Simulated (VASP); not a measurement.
These are revPBE GGA, VASP's PBE PAW potentials (set 64) (plane waves; VASP) values and carry that method's errors.

VASP input:

### POSCAR
```
MgSe
1
    0.0000000000     2.7726102572     2.7726102572
    2.7726102572     0.0000000000     2.7726102572
    2.7726102572     2.7726102572     0.0000000000
Mg Se
1 1
Direct
  0.0000000000   0.0000000000   0.0000000000
  0.5000000000   0.5000000000   0.5000000000
```

### INCAR
```
SYSTEM = MgSe
PREC = Accurate; ENCUT = 520; LREAL = .FALSE.
LASPH = .TRUE.; ICHARG = 11
EDIFF = 1E-7; NELM = 100; ALGO = Normal
LMAXMIX = 4
ISMEAR = 0; SIGMA = 0.05
GGA = RE
LWAVE = .FALSE.; LCHARG = .FALSE.; LORBIT = 11
```

KPOINTS:
```
k-points along high-symmetry lines
15
Line-mode
Reciprocal
  0.000000   0.000000   0.000000 ! GAMMA
  0.500000  -0.000000   0.500000 ! X

  0.500000  -0.000000   0.500000 ! X
  0.625000   0.250000   0.625000 ! U

  0.375000   0.375000   0.750000 ! K
  0.000000   0.000000   0.000000 ! GAMMA

  0.000000   0.000000   0.000000 ! GAMMA
  0.500000   0.500000   0.500000 ! L

  0.500000   0.500000   0.500000 ! L
  0.500000   0.250000   0.750000 ! W

  0.500000   0.250000   0.750000 ! W
  0.500000  -0.000000   0.500000 ! X
```

POTCAR, in this order: Mg Se (PBE.64 set). Program: vasp_std. Read from the step before: CHGCAR.

Output of the run:

**OUTCAR**
```
 ion  position               nearest neighbor table
   1  0.000  0.000  0.000-   2 2.77   2 2.77   2 2.77   2 2.77   2 2.77   2 2.77
   2  0.500  0.500  0.500-   1 2.77   1 2.77   1 2.77   1 2.77   1 2.77   1 2.77
  LATTYP: Found a face centered cubic cell.
 ALAT       =     5.5452205144
 Subroutine PRICEL returns:
 Original cell was already a primitive cell.
 Subroutine GETGRP returns: Found 48 space group operations
The static configuration has the point symmetry O_h .
The dynamic configuration has the point symmetry O_h .
 Subroutine INISYM returns: Found 48 space group operations
   k-points           NKPTS =     90   k-points in BZ     NKDIM =     90   number of bands    NBANDS=      8
   number of dos      NEDOS =    301   number of ions     NIONS =      2
   total plane-waves  NPLWV =  27000
   dimension x,y,z NGX =    30 NGY =   30 NGZ =   30
   dimension x,y,z NGXF=    60 NGYF=   60 NGZF=   60
   ions per type =               1   1
   PREC   = accura    normal or accurate (medium, high low for compatibility)
   ISTART =      0    job   : 0-new  1-cont  2-samecut
   ICHARG =     11    charge: 1-file 2-atom 10-const
   ISPIN  =      1    spin polarized calculation?
   LNONCOLLINEAR =      F non collinear calculations
   LSORBIT =      F    spin-orbit coupling
   INIWAV =      1    electr: 0-lowe 1-rand  2-diag
   ENCUT  =  520.0 eV  38.22 Ry    6.18 a.u.   7.29  7.29  7.29*2*pi/ulx,y,z
...
```

File OSZICAR:
```
       N       E                     dE             d eps       ncg     rms          rms(c)
DAV:   1     0.224454145275E+02    0.22445E+02   -0.35871E+03  1472   0.792E+02
DAV:   2    -0.505210199150E+01   -0.27498E+02   -0.26031E+02  1840   0.936E+01
DAV:   3    -0.600645808264E+01   -0.95436E+00   -0.95436E+00  1840   0.235E+01
DAV:   4    -0.600943030217E+01   -0.29722E-02   -0.29722E-02  2264   0.150E+00
DAV:   5    -0.600943408924E+01   -0.37871E-05   -0.37870E-05  1920   0.391E-02
DAV:   6    -0.600943411483E+01   -0.25590E-07   -0.25561E-07  2256   0.238E-03
   1 F= -.60094341E+01 E0= -.60094341E+01  d E =-.772040E-11
```

**OUTCAR**
```
 val. band max:        2.8814899326   @ k =   0.0000   0.0000   0.0000

 cond. band min:       4.7051934834   @ k =   0.5000   0.0000   0.5000



 k-point     1 :       0.0000    0.0000    0.0000
  band No.  band energies     occupation
      1      -9.7634      2.00000
      2       2.8815      2.00000
      3       2.8815      2.00000
      4       2.8815      2.00000
      5       5.2625      0.00000
      6      10.3331      0.00000
      7      10.3331      0.00000
      8      10.3331      0.00000

 k-point     2 :       0.0357    0.0000    0.0357
  band No.  band energies     occupation
      1      -9.7499      2.00000
      2       2.7378      2.00000
      3       2.8520      2.00000
      4       2.8520      2.00000
      5       5.4271      0.00000
      6      10.2258      0.00000
      7      10.3880      0.00000
      8      10.3880      0.00000

 k-point     3 :       0.0714    0.0000    0.0714
  band No.  band energies     occupation
      1      -9.7099      2.00000
      2       2.3915      2.00000
      3       2.7673      2.00000
      4       2.7673      2.00000
      5       5.8323      0.00000
      6       9.9499      0.00000
      7      10.5477      0.00000
      8      10.5477      0.00000

 k-point     4 :       0.1071    0.0000    0.1071
  band No.  band energies     occupation
      1      -9.6445      2.00000
      2       1.9626      2.00000
      3       2.6372      2.00000
      4       2.6372      2.00000
      5       6.3429      0.00000
      6       9.5881      0.00000
      7      10.7580      0.00000
      8      10.7983      0.00000

 k-point     5 :       0.1429    0.0000    0.1429
  band No.  band energies     occupation
      1      -9.5556      2.00000
      2       1.5149      2.00000
      3       2.4748      2.00000
      4       2.4748      2.00000
      5       6.8524      0.00000
      6       9.1995      0.00000
      7      10.0814      0.00000
      8      11.1204      0.00000
...
```

The density is held fixed in this step, so its total energy and stress have no physical meaning.

The compound is MgSe in the rock salt structure. It was relaxed first.
